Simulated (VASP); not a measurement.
# LiNbO3: what each functional gives, and what it costs, part 4 of 6

Wanted: bands and gap of LiNbO3 from one functional after another. The start is a cell from a database of measured crystal structures.

VASP 6.6.1, plane waves and PAW; the level of theory is named at each step.

So far, least gap on mesh and path (eV): step 2 (bands, level LDA, k 3×3×3) 3.51; step 3 (bands, level PBE, k 3×3×3) 3.57; step 4 (bands, level r2SCAN, k 3×3×3) 3.99; step 5 (bands, level TB-mBJ, k 3×3×3) 4.24; step 6 (bands, level SCAN, k 3×3×3) 3.98.

**7. Bands with LAK, k 3×3×3**

This step: LAK; plane waves and PAW (Li_sv, Nb_sv, O) (VASP 6.6.1).

LAK is a meta-GGA built to open gaps without exact exchange.

INCAR reads:

```
SYSTEM = LiNbO3
PREC = Accurate
ENCUT = 650
EDIFF = 1E-06
NELM = 100
ISMEAR = 0
SIGMA = 0.02
LREAL = .FALSE.
ALGO = Normal
METAGGA = LAK
LASPH = .TRUE.
NBANDS = 58
LORBIT = 11
LWAVE = .FALSE.
LCHARG = .FALSE.
KPAR = 2
NCORE = 4
```

POSCAR reads:

```
LiNbO3
1.0
    2.5758000000      1.4871388234      4.6230000000
   -2.5758000000      1.4871388234      4.6230000000
    0.0000000000     -2.9742776468      4.6230000000
Li Nb O
2 2 6
Direct
    0.2815000000      0.2815000000      0.2815000000
    0.7815000000      0.7815000000      0.7815000000
    0.0000550000      0.0000550000      0.0000550000
    0.5000550000      0.5000550000      0.5000550000
    0.1123100000      0.3583600000      0.7195900000
    0.7195900000      0.1123100000      0.3583600000
    0.3583600000      0.7195900000      0.1123100000
    0.2195900000      0.8583600000      0.6123100000
    0.8583600000      0.6123100000      0.2195900000
    0.6123100000      0.2195900000      0.8583600000
```

KPOINTS reads:

```
Automatic mesh
0
Gamma
3 3 3
0 0 0
```

KPOINTS_OPT reads:

```
Line mode
12
Line-mode
Reciprocal
  0.00000000   0.00000000   0.00000000 GAMMA
  0.50000000   0.00000000   0.00000000 L

  0.50000000   0.00000000   0.00000000 L
  0.50000000   0.23565315  -0.23565315 B1

  0.76434685   0.50000000   0.23565315 B
  0.50000000   0.50000000   0.50000000 Z

  0.50000000   0.50000000   0.50000000 Z
  0.00000000   0.00000000   0.00000000 GAMMA

  0.00000000   0.00000000   0.00000000 GAMMA
  0.36782657   0.00000000  -0.36782657 X

  0.63217343   0.36782657   0.00000000 Q
  0.50000000   0.50000000   0.00000000 F

  0.50000000   0.50000000   0.00000000 F
  0.63217343   0.63217343   0.23565315 P1

  0.63217343   0.63217343   0.23565315 P1
  0.50000000   0.50000000   0.50000000 Z

  0.50000000   0.00000000   0.00000000 L
  0.76434685   0.36782657   0.36782657 P
```

Potentials, in the order of the species: Li_sv, Nb_sv and O (PBE family, release 64).

On the command line:

```
$ mpirun -np 8 vasp_std
```

The program printed:

```text
[... set-up lines as in an earlier step ...]
 entering main loop
       N       E                     dE             d eps       ncg     rms          rms(c)
DAV:   1     0.782349401505E+03    0.78235E+03   -0.39550E+04   696   0.146E+03
DAV:   2    -0.163438460480E+02   -0.79869E+03   -0.74293E+03   766   0.457E+02
DAV:   3    -0.857307201097E+02   -0.69387E+02   -0.67844E+02  1032   0.129E+02
DAV:   4    -0.942836958714E+02   -0.85530E+01   -0.83899E+01  1248   0.350E+01
[...]
DAV:  17    -0.311637291589E+02   -0.14976E-04   -0.56907E-06  1016   0.936E-03    0.200E-03
DAV:  18    -0.311637313571E+02   -0.21982E-05   -0.46242E-07   576   0.429E-03    0.964E-04
DAV:  19    -0.311637309991E+02    0.35798E-06   -0.16787E-07   504   0.311E-03
   1 F= -.31163731E+02 E0= -.31163731E+02  d E =-.551834E-79
 Start KPOINTS_OPT (optional k-point list driver)
k-point batch [1-6\108]
       N       E                     dE             ncg
DAV:   1     0.366489292655E+03   -0.13500E+04      696
DAV:   2    -0.457071501413E+04   -0.49372E+04      696
DAV:   3    -0.498386329963E+04   -0.41315E+03     1016
DAV:   4    -0.502235964521E+04   -0.38496E+02     1240
DAV:   5    -0.502392023410E+04   -0.15606E+01      952
DAV:   6    -0.502395837471E+04   -0.38141E-01     1184
DAV:   7    -0.502396001673E+04   -0.16420E-02     1008
DAV:   8    -0.502396005210E+04   -0.35369E-04     1072
DAV:   9    -0.502396005294E+04   -0.83355E-06      752
[...]
k-point batch [103-108\108]
       N       E                     dE             ncg
DAV:   1     0.327051135064E+03   -0.11707E+05      696
DAV:   2    -0.459606259493E+04   -0.49231E+04      696
DAV:   3    -0.499768309193E+04   -0.40162E+03     1000
DAV:   4    -0.503689997535E+04   -0.39217E+02     1208
[...]
DAV:   8    -0.503839770221E+04   -0.35907E-04     1008
DAV:   9    -0.503839770422E+04   -0.20051E-05      816
DAV:  10    -0.503839770432E+04   -0.10603E-06      672
```

It took 2.1 min on 8 MPI ranks of Intel Xeon 6975P-C (Granite Rapids), shared host; peak memory 1.7 GiB; 17 min of CPU time.

Parts of OUTCAR (step 7):

```text
  Total        2.2829036      2.2829036      2.7126773      0.0000000      0.0000000      0.0000000
  in kB       34.4238444     34.4238444     40.9043906      0.0000000      0.0000000      0.0000000
  external PRESSURE =      36.5840265 kB  Pullay stress =       0.0000000 kB

 POSITION                                       TOTAL-FORCE (eV/Angst)
 -----------------------------------------------------------------------------------
      0.00000      0.00000      3.90412         0.000000      0.000000     -0.053795
      0.00000      0.00000     10.83862         0.000000      0.000000     -0.053795
      0.00000      0.00000      0.00076         0.000000      0.000000      0.384154
      0.00000      0.00000      6.93526         0.000000      0.000000      0.384154
     -0.63378     -1.44031      5.50257        -0.259377     -0.044636     -0.110120
      1.56423      0.17129      5.50257         0.168344     -0.202309     -0.110120
     -0.93046      1.26902      5.50257         0.091033      0.246945     -0.110120
     -1.64534     -0.21812      7.81407        -0.091033      0.246945     -0.110120
      0.63378      1.53397      7.81407         0.259377     -0.044636     -0.110120
      1.01157     -1.31585      7.81407        -0.168344     -0.202309     -0.110120
 -----------------------------------------------------------------------------------
    total drift:                               -0.000000      0.000000     -0.128392

  FREE ENERGIE OF THE ION-ELECTRON SYSTEM (eV)
  ---------------------------------------------------
  free  energy   TOTEN  =       -31.1637309991 eV

  energy  without entropy=      -31.1637309991  energy(sigma->0) =      -31.16373100

[... 2 parts as in an earlier step ...]

[... 1 further part left out ...]
[key lines of the parts left out:]
E-fermi :   3.5738
```

At this level the cell is under a pressure of 3.7 GPa, so at these settings it is away from equilibrium.

Electronic bands along the path, in eV, zero at the valence-band top; v1 is the highest filled band, c1 the lowest empty one:

| point | v4 | v3 | v2 | v1 | c1 | c2 | c3 | c4 |
| --- | --- | --- | --- | --- | --- | --- | --- | --- |
| Γ | -0.68 | -0.48 | -0.01 | -0.01 | 4.15 | 4.15 | 4.61 | 5.71 |
| 0.45 of the way | -0.49 | -0.43 | -0.19 | -0.08 | 4.18 | 4.27 | 4.70 | 5.49 |
| L | -0.30 | -0.30 | -0.21 | -0.21 | 4.44 | 4.44 | 5.27 | 5.27 |
| 0.55 of the way | -0.49 | -0.49 | -0.18 | -0.18 | 4.34 | 4.34 | 5.31 | 5.31 |
| B1 | -0.58 | -0.58 | -0.25 | -0.25 | 4.46 | 4.46 | 5.31 | 5.31 |
| jump to B | -0.58 | -0.58 | -0.25 | -0.25 | 4.46 | 4.46 | 5.31 | 5.31 |
| 0.55 of the way | -0.54 | -0.54 | -0.25 | -0.25 | 4.89 | 4.89 | 5.35 | 5.35 |
| Z | -0.32 | -0.32 | -0.32 | -0.32 | 5.20 | 5.20 | 5.38 | 5.38 |
| 0.45 of the way | -0.61 | -0.41 | -0.04 | -0.04 | 4.63 | 4.63 | 4.81 | 5.62 |
| Γ | -0.68 | -0.48 | -0.01 | -0.01 | 4.15 | 4.15 | 4.61 | 5.71 |
| 0.45 of the way | -0.52 | -0.34 | -0.28 | -0.05 | 4.19 | 4.46 | 4.70 | 5.31 |
| X | -0.70 | -0.50 | -0.39 | -0.10 | 4.12 | 4.65 | 5.23 | 5.31 |
| jump to Q | -0.70 | -0.50 | -0.39 | -0.10 | 4.12 | 4.65 | 5.23 | 5.31 |
| 0.45 of the way | -0.72 | -0.59 | -0.43 | -0.13 | 4.15 | 4.71 | 5.16 | 5.30 |
| F | -0.71 | -0.67 | -0.50 | -0.18 | 4.24 | 4.73 | 5.15 | 5.21 |
| 0.55 of the way | -0.78 | -0.62 | -0.54 | -0.14 | 4.33 | 4.69 | 5.14 | 5.31 |
| P1 | -0.74 | -0.62 | -0.50 | -0.10 | 4.49 | 4.66 | 5.13 | 5.43 |
| 0.45 of the way | -0.55 | -0.46 | -0.41 | -0.16 | 4.81 | 4.99 | 5.20 | 5.47 |
| Z | -0.32 | -0.32 | -0.32 | -0.32 | 5.20 | 5.20 | 5.38 | 5.38 |
| jump to L | -0.30 | -0.30 | -0.21 | -0.21 | 4.44 | 4.44 | 5.27 | 5.27 |
| 0.45 of the way | -0.48 | -0.43 | -0.29 | -0.13 | 4.39 | 4.58 | 5.13 | 5.42 |
| P | -0.74 | -0.62 | -0.50 | -0.10 | 4.49 | 4.66 | 5.13 | 5.43 |

Of the projections kept (Li, Nb, O), the largest for each band there; the rest of the weight can lie on other orbitals:

| point | v4 | v3 | v2 | v1 | c1 | c2 | c3 | c4 |
| --- | --- | --- | --- | --- | --- | --- | --- | --- |
| Γ | O 0.87 | O 0.94 | O 0.99 | O 0.99 | Nb 0.88 | Nb 0.88 | Nb 0.81 | Nb 0.81 |
| L | O 0.97 | O 0.97 | O 0.97 | O 0.97 | Nb 0.87 | Nb 0.87 | Nb 0.78 | Nb 0.78 |
| B1 | O 0.93 | O 0.93 | O 0.95 | O 0.95 | Nb 0.84 | Nb 0.84 | Nb 0.78 | Nb 0.78 |
| B | O 0.93 | O 0.93 | O 0.95 | O 0.95 | Nb 0.84 | Nb 0.84 | Nb 0.78 | Nb 0.78 |
| Z | O 0.97 | O 0.97 | O 0.97 | O 0.97 | Nb 0.83 | Nb 0.83 | Nb 0.79 | Nb 0.79 |
| Γ | O 0.87 | O 0.94 | O 0.99 | O 0.99 | Nb 0.88 | Nb 0.88 | Nb 0.81 | Nb 0.81 |

The gap is 4.12 eV, indirect. Against LDA that is +0.61 eV; this run took 3.2 times the core time.

**8. Starting orbitals for the hybrid**

This step: PBE; plane waves and PAW (Li_sv, Nb_sv, O) (VASP 6.6.1).

A hybrid converges badly from random orbitals, so a cheap semilocal run writes a WAVECAR on the same mesh first.

INCAR reads:

```
SYSTEM = LiNbO3
PREC = Accurate
ENCUT = 650
EDIFF = 1E-05
NELM = 100
ISMEAR = 0
SIGMA = 0.02
LREAL = .FALSE.
ALGO = Normal
GGA = PE
NBANDS = 44
LASPH = .TRUE.
LORBIT = 11
LWAVE = .TRUE.
LCHARG = .FALSE.
KPAR = 2
NCORE = 4
```

POSCAR is that of step 7.

KPOINTS is that of step 7.

On the command line:

```
$ mpirun -np 8 vasp_std
```

The program printed:

```text
[... set-up lines as in an earlier step ...]
 entering main loop
       N       E                     dE             d eps       ncg     rms          rms(c)
DAV:   1     0.861594362642E+03    0.86159E+03   -0.41669E+04   528   0.192E+03
DAV:   2    -0.148178045461E+02   -0.87641E+03   -0.84747E+03   672   0.607E+02
DAV:   3    -0.908888301382E+02   -0.76071E+02   -0.75360E+02   744   0.167E+02
DAV:   4    -0.976430835559E+02   -0.67543E+01   -0.67356E+01   952   0.471E+01
DAV:   5    -0.979695869711E+02   -0.32650E+00   -0.32637E+00   800   0.725E+00    0.275E+01
DAV:   6    -0.800411472868E+02    0.17928E+02   -0.82130E+01   776   0.551E+01    0.920E+00
DAV:   7    -0.800031783196E+02    0.37969E-01   -0.78874E+00   832   0.163E+01    0.549E+00
DAV:   8    -0.800271747339E+02   -0.23996E-01   -0.96030E-01   872   0.658E+00    0.172E+00
DAV:   9    -0.800243782435E+02    0.27965E-02   -0.11919E-01   732   0.272E+00    0.964E-01
DAV:  10    -0.800295574189E+02   -0.51792E-02   -0.32618E-02   712   0.137E+00    0.140E-01
DAV:  11    -0.800295531447E+02    0.42742E-05   -0.21072E-03   812   0.310E-01    0.408E-02
DAV:  12    -0.800296813314E+02   -0.12819E-03   -0.32025E-04   784   0.112E-01    0.179E-02
DAV:  13    -0.800296805421E+02    0.78927E-06   -0.61162E-05   676   0.557E-02
   1 F= -.80029681E+02 E0= -.80029681E+02  d E =-.756049E-42
 writing wavefunctions
```

It took 4.4 s on 8 MPI ranks; peak memory 1.5 GiB; 30 s of CPU time.

Parts of OUTCAR (step 8):

```text
   k-points           NKPTS =      6   k-points in BZ     NKDIM =      6   number of bands    NBANDS=     44

   NELECT =      68.0000    total number of electrons

 E-fermi :   3.7407

 k-point     1 :       0.0000    0.0000    0.0000
  band No.  band energies     occupation
    ...
     30       2.8623      2.00000
     31       2.8623      2.00000
     32       3.0760      2.00000
     33       3.5511      2.00000
     34       3.5511      2.00000
     35       7.1578      0.00000
     36       7.1578      0.00000
     37       7.6265      0.00000
     38       8.7401      0.00000
     39       8.7401      0.00000
    ...

  Total        2.6344374      2.6344374      2.5298960      0.0000000     -0.0000000      0.0000000
  in kB       39.7246130     39.7246130     38.1482359      0.0000000     -0.0000000      0.0000000
  external PRESSURE =      39.1991540 kB  Pullay stress =       0.0000000 kB

 POSITION                                       TOTAL-FORCE (eV/Angst)
 -----------------------------------------------------------------------------------
      0.00000      0.00000      3.90412         0.000000      0.000000      0.006232
      0.00000      0.00000     10.83862         0.000000      0.000000      0.006232
      0.00000      0.00000      0.00076         0.000000     -0.000000     -0.097001
      0.00000      0.00000      6.93526         0.000000     -0.000000     -0.097001
     -0.63378     -1.44031      5.50257        -0.176683      0.068888      0.030256
      1.56423      0.17129      5.50257         0.028683     -0.187456      0.030256
     -0.93046      1.26902      5.50257         0.148000      0.118568      0.030256
     -1.64534     -0.21812      7.81407        -0.148000      0.118568      0.030256
      0.63378      1.53397      7.81407         0.176683      0.068888      0.030256
      1.01157     -1.31585      7.81407        -0.028683     -0.187456      0.030256
 -----------------------------------------------------------------------------------
    total drift:                               -0.000000     -0.000000      0.001259

  FREE ENERGIE OF THE ION-ELECTRON SYSTEM (eV)
  ---------------------------------------------------
  free  energy   TOTEN  =       -80.0296805421 eV

  energy  without entropy=      -80.0296805421  energy(sigma->0) =      -80.02968054

[... 8 parts as in an earlier step ...]

[... 8 further parts left out ...]
```

The gap is read on the k-mesh alone, so it is an upper bound where the band edges lie off the mesh.

A gap read on the k-mesh alone can miss the band edges.

Numbers from this step:

| Property | Result |
| --- | --- |
| SCF cycles | 13 |
| bands | 44 |
| free energy (TOTEN) | -80.0297 eV |
| Fermi energy | 3.741 eV |
| pressure | 3.920 GPa |
| valence top at k | 0, 0, 0 |
| conduction bottom at k | 0, 0, 0 |
| gap on the k-mesh | 3.607 eV |
| least direct gap on the k-mesh | 3.607 eV |

Force by atom:

| atom | x (eV/Å) | y (eV/Å) | z (eV/Å) | size |
| --- | --- | --- | --- | --- |
| Li1 | 0.000 | 0.000 | 0.006 | 0.006 |
| Li2 | 0.000 | 0.000 | 0.006 | 0.006 |
| Nb3 | 0.000 | 0.000 | -0.097 | 0.097 |
| Nb4 | 0.000 | 0.000 | -0.097 | 0.097 |
| O5 | -0.177 | 0.069 | 0.030 | 0.192 |
| O6 | 0.029 | -0.187 | 0.030 | 0.192 |
| O7 | 0.148 | 0.119 | 0.030 | 0.192 |
| O8 | -0.148 | 0.119 | 0.030 | 0.192 |
| O9 | 0.177 | 0.069 | 0.030 | 0.192 |
| O10 | -0.029 | -0.187 | 0.030 | 0.192 |

**9. Bands with HSE06, k 3×3×3**

This step: HSE06; plane waves and PAW (Li_sv, Nb_sv, O) (VASP 6.6.1).

HSE06 mixes in a quarter of exact exchange at short range, at far higher cost; in semiconductors this cures much of the gap error, while metals seldom gain.

INCAR reads:

```
SYSTEM = LiNbO3
PREC = Accurate
ENCUT = 650
EDIFF = 1E-06
NELM = 100
ISMEAR = 0
SIGMA = 0.02
LREAL = .FALSE.
ALGO = Normal
LHFCALC = .TRUE.
AEXX = 0.25
GGA = PE
HFSCREEN = 0.2
LASPH = .TRUE.
NBANDS = 44
PRECFOCK = Fast
LORBIT = 11
LWAVE = .FALSE.
LCHARG = .FALSE.
KPAR = 2
```

POSCAR is that of step 8.

KPOINTS is that of step 8.

KPOINTS_OPT: that of step 7 with these lines changed.

```diff
@@ -1,3 +1,3 @@
 Line mode
-12
+6
 Line-mode
```

The WAVECAR or CHGCAR of an earlier step is read.

On the command line:

```
$ mpirun -np 8 vasp_std
```

The program printed:

```text
[banner, memory and clock lines left out]
running    8 mpi-ranks, on    1 nodes
[...]
|                                                                             |
|           W    W    AA    RRRRR   N    N  II  N    N   GGGG   !!!           |
|           W    W   A  A   R    R  NN   N  II  NN   N  G    G  !!!           |
|           W    W  A    A  R    R  N N  N  II  N N  N  G       !!!           |
|           W WW W  AAAAAA  RRRRR   N  N N  II  N  N N  G  GGG   !            |
|           WW  WW  A    A  R   R   N   NN  II  N   NN  G    G                |
|           W    W  A    A  R    R  N    N  II  N    N   GGGG   !!!           |
|                                                                             |
|     For optimal performance we recommend to set                             |
|       NCORE = 2 up to number-of-cores-per-socket                            |
|     NCORE specifies how many cores store one orbital (NPAR=cpu/NCORE).      |
|     This setting can greatly improve the performance of VASP for DFT.       |
|     The default, NCORE=1 might be grossly inefficient on modern             |
|     multi-core architectures or massively parallel machines. Do your        |
|     Unfortunately you need to use the default for GW and RPA                |
|     calculations (for HF NCORE is supported but not extensively tested      |
|     yet).                                                                   |
|                                                                             |

 LDA part: xc-table for (Slater+PW92), standard interpolation
 found WAVECAR, reading the header
 POSCAR, INCAR and KPOINTS ok, starting setup
[...]
reading WAVECAR
 the WAVECAR file was read successfully
 initial charge from wavefunction
 entering main loop
       N       E                     dE             d eps       ncg     rms          rms(c)
DAV:   1    -0.970707191731E+02   -0.97071E+02   -0.17630E+00   764   0.120E+01    0.336E+00
DAV:   2    -0.969360215040E+02    0.13470E+00   -0.31407E-01   692   0.514E+00    0.144E+00
DAV:   3    -0.969393275315E+02   -0.33060E-02   -0.76837E-02   768   0.203E+00    0.818E-01
DAV:   4    -0.969351520382E+02    0.41755E-02   -0.17758E-02   640   0.866E-01    0.372E-01
DAV:   5    -0.969353168599E+02   -0.16482E-03   -0.54242E-03   816   0.378E-01    0.222E-01
DAV:   6    -0.969352007823E+02    0.11608E-03   -0.43255E-04   896   0.139E-01    0.121E-01
DAV:   7    -0.969351807739E+02    0.20008E-04   -0.10996E-04   800   0.632E-02    0.730E-02
DAV:   8    -0.969351740416E+02    0.67323E-05   -0.16518E-05   712   0.345E-02    0.444E-02
DAV:   9    -0.969351733952E+02    0.64636E-06   -0.83718E-06   688   0.224E-02
   1 F= -.96935173E+02 E0= -.96935173E+02  d E =-.878133E-23
 Start KPOINTS_OPT (optional k-point list driver)
k-point batch [1-6\54]
[...]
|     Please submit a bug report.                                             |
|                                                                             |

|                     _     ____    _    _    _____     _                     |
|                    | |   |  _ \  | |  | |  / ____|   | |                    |
|                    | |   | |_) | | |  | | | |  __    | |                    |
|                    |_|   |  _ <  | |  | | | | |_ |   |_|                    |
|                     _    | |_) | | |__| | | |__| |    _                     |
|                    (_)   |____/   \____/   \_____|   (_)                    |
|                                                                             |
|                                                                             |
|     internal error in CHECK_GEN_LAYOUT: G-vectors changed at ik:7 old:      |
|     3982 new: 3973                                                          |
|                                                                             |
|     If you are not a developer, you should not encounter this problem.      |
|     Please submit a bug report.                                             |
|                                                                             |

|                     _     ____    _    _    _____     _                     |
|                    | |   |  _ \  | |  | |  / ____|   | |                    |
|                    | |   | |_) | | |  | | | |  __    | |                    |
|                    |_|   |  _ <  | |  | | | | |_ |   |_|                    |
|                     _    | |_) | | |__| | | |__| |    _                     |
|                    (_)   |____/   \____/   \_____|   (_)                    |
|                                                                             |
|                                                                             |
|     internal error in CHECK_GEN_LAYOUT: G-vectors changed at ik:7 old:      |
|     3982 new: 3973                                                          |
|                                                                             |
|     If you are not a developer, you should not encounter this problem.      |
|     Please submit a bug report.                                             |
|                                                                             |

|                     _     ____    _    _    _____     _                     |
|                    | |   |  _ \  | |  | |  / ____|   | |                    |
|                    | |   | |_) | | |  | | | |  __    | |                    |
|                    |_|   |  _ <  | |  | | | | |_ |   |_|                    |
|                     _    | |_) | | |__| | | |__| |    _                     |
|                    (_)   |____/   \____/   \_____|   (_)                    |
|                                                                             |
|                                                                             |
|     internal error in CHECK_GEN_LAYOUT: G-vectors changed at ik:7 old:      |
|     3982 new: 3973                                                          |
|                                                                             |
|     If you are not a developer, you should not encounter this problem.      |
|     Please submit a bug report.                                             |
|                                                                             |

1
1
1
1
1
1
1
1
```

Elapsed: 3.8 min, on 8 MPI ranks.

The run ended with an error.

VASP's message: “internal error in CHECK_GEN_LAYOUT: G-vectors changed at ik:7 old: 3982 new: 3973”. No number of this run is used.

[end of part 4 of 6]

[Lines on the potential files, build, host, timing and source positions are cut from VASP's logs without a mark.]

[Logs are printed without paths, hosts, clocks, repeated set-up lines and the standing remarks that a program may print on its own settings, such as how far it seeks lower states.]

[Hosts, paths, dates, database ids (printed as entryN), source tags and the programs' standing remarks are cut or masked in the printed files.]

[A measured line is paired with the nearest computed mode of its activity, which favours agreement.]

[In band tables of VASP the shares of atoms and orbitals are scaled to a sum of 1 inside the atoms' spheres.]
